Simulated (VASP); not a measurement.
Consider the following.

```
ZnTe
1.0
    0.00000     3.03240     3.03240
    3.03240     0.00000     3.03240
    3.03240     3.03240     0.00000
Zn Te
1 1
Direct
  0.00000   0.00000   0.00000
  0.25000   0.25000   0.25000
```

These are PBEsol GGA, VASP's PBE PAW potentials (set 64) (plane waves; VASP) values and carry that method's errors. Run with 480 eV cut-off, 8×8×8 Γ-centred mesh, Gaussian smearing of 0.050 eV, potentials Zn Te.

Unless said otherwise, spin-orbit coupling is left out, though it shifts the bands of the heavy elements here.

Each row applies one change to this cell, which was relaxed at other settings and keeps the small stress of the first row; at a fixed cut-off the stress holds a Pulay part, so it need not integrate to ΔE exactly. Stress is in GPa, positive when the cell is compressed; gaps are those on the k-mesh, and 0.00 means metallic.

```csv
change,ΔE (meV/atom),σxx,σyy,σzz,"largest shear component, with its sign (GPa)",largest force (eV/Å),gap (eV)
none,0.0,0.15,0.15,0.15,0.00,0.000,1.24
biaxial strain of -0.5 % in the xy plane,0.8,0.73,0.73,0.57,0.00,0.000,1.29
atom 1 (Zn) moved by -0.200 Å along z,[?],[?],[?],[?],[?],[?],[?]
atom 1 (Zn) moved by 0.025 Å along x,0.8,0.16,0.17,0.17,0.40,0.133,1.21
atom 1 (Zn) moved by 0.075 Å along z,7.4,0.30,0.30,0.20,1.19,0.396,1.15
atom 1 (Zn) moved by -0.025 Å along y,0.8,0.17,0.15,0.17,-0.40,0.133,1.21
shear strain γ_xy = -2.0 %,1.7,0.19,0.19,0.17,0.98,0.110,1.20
uniaxial strain of +4.0 % along x,[?],[?],[?],[?],[?],[?],[?]
uniaxial strain of +1.0 % along y,0.3,-0.23,-0.55,-0.23,0.00,0.000,1.18
```

**Question.** What belongs in the gaps?

**Answer.** 
- uniaxial strain of +4.0 % along x, ΔE (meV/atom): 8.5
- uniaxial strain of +4.0 % along x, σxx: -2.57
- uniaxial strain of +4.0 % along x, σyy: -1.25
- uniaxial strain of +4.0 % along x, σzz: -1.25
- uniaxial strain of +4.0 % along x, largest shear component, with its sign (GPa): 0.00
- uniaxial strain of +4.0 % along x, largest force (eV/Å): 0.000
- uniaxial strain of +4.0 % along x, gap (eV): 1.00
- atom 1 (Zn) moved by -0.200 Å along z, ΔE (meV/atom): 52.5
- atom 1 (Zn) moved by -0.200 Å along z, σxx: 1.22
- atom 1 (Zn) moved by -0.200 Å along z, σyy: 1.22
- atom 1 (Zn) moved by -0.200 Å along z, σzz: 0.46
- atom 1 (Zn) moved by -0.200 Å along z, largest shear component, with its sign (GPa): -3.24
- atom 1 (Zn) moved by -0.200 Å along z, largest force (eV/Å): 1.040
- atom 1 (Zn) moved by -0.200 Å along z, gap (eV): 1.06

Failed runs are left out, and for metals the shear rows, which the mesh's noise covers.

The compound is ZnTe in the zinc blende structure.
